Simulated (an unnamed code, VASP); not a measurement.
One calculation of Ge5Pd, two programs

INCAR

```
PREC = Accurate
ENCUT = 600
EDIFF = 1E-7
ISMEAR = 0
SIGMA = 0.1
LREAL = F
LASPH = T
NELM = 100
ALGO = Normal
ISIF = 3
LWAVE = F
LCHARG = F
GGA = PE
IBRION = 2
NSW = 100
EDIFFG = -0.01
```

KPOINTS

```
Automatic mesh
0
Gamma
  8 8 8
```

The input POSCAR:

```
Ge5Pd
1.0
    0.0000000000      3.8217159400      3.8217159400
    3.8217159400      0.0000000000      3.8217159400
    3.8217159400      3.8217159400      0.0000000000
Ge Pd
5 1
Direct
    0.2500000000      0.2500000000      0.2500000000
    0.1250000000      0.6250000000      0.6250000000
    0.6250000000      0.6250000000      0.6250000000
    0.6250000000      0.1250000000      0.6250000000
    0.6250000000      0.6250000000      0.1250000000
    0.0000000000      0.0000000000      0.0000000000
```

Input for the unnamed code:

```yaml
crystal:
  lattice:
    - [0.0, 3.82171594, 3.82171594]
    - [3.82171594, 0.0, 3.82171594]
    - [3.82171594, 3.82171594, 0.0]
  atoms:
    - { symbol: Ge, position: [0.25, 0.25, 0.25] }
    - { symbol: Ge, position: [0.125, 0.625, 0.625] }
    - { symbol: Ge, position: [0.625, 0.625, 0.625] }
    - { symbol: Ge, position: [0.625, 0.125, 0.625] }
    - { symbol: Ge, position: [0.625, 0.625, 0.125] }
    - { symbol: Pd, position: [0.0, 0.0, 0.0] }
basis:
  ecutwfc: 420
kpoints:
  mp_grid: { grid: [8, 8, 8] }
hamiltonian:
  xc: pbe
scf:
  occupations: { method: gaussian, width: 0.1 }
output:
  forces: true
  stress: true
  eigenvalues: true
  write_density: true
  write_potential: true
  elf: true
  volumetric_format: npy
relax:
  adjacent_minimum: "off"
  f_tol: 0.01
  max_steps: 80
  cell: { stress_tol: 0.05 }
```

Change from the starting cell: species swapped into the ZrCu5 type (F-43m, No. 216).

Alike in both runs: task relaxation of cell and atoms; functional PBE; k mesh 8 × 8 × 8; occupations gaussian, width 0.1 eV; no spin polarisation.

|  | VASP | unnamed code |
| --- | --- | --- |
| version | VASP 6.6.1 | unnamed code |
| potentials or method | VASP PAW PBE potentials, release 64 (Ge_d, Pd) | scalar-relativistic, plane waves, PAW |
| plane-wave cutoff (eV) | 600 | 420 |
| valence electrons in the cell | 80 | 88 |

|  | VASP | unnamed code | unnamed code less VASP |
| --- | --- | --- | --- |
| gap on the k mesh at the Fermi level, each at its own relaxed structure (eV) | none | none | - |
| relaxed volume (Å³/atom) | 19.50 | 19.50 | -0.003 |
| relaxed cell length with the largest relative difference (Å) | 5.490 | 5.490 | -0.0002 |
| energy change over the relaxation (meV/atom) | -9 | -9 | +0.3 |

A gap of «none» marks a metal or a gap that the smearing closes. The two sets of potentials don't hold the same shells in valence.

Time and hardware:

- unnamed code: 78 s of wall time on 1 thread of an Arm Neoverse V2, started by `dft run input.yaml --threads 1 --pin off --max-ram 2048MiB --backend cpu --events-out ev --progress --plain --runs-dir out`.

Each run was timed once on a shared host, so it is rough. The unnamed code's time covers its whole relaxation, of 4 steps. The unnamed code was a development build.
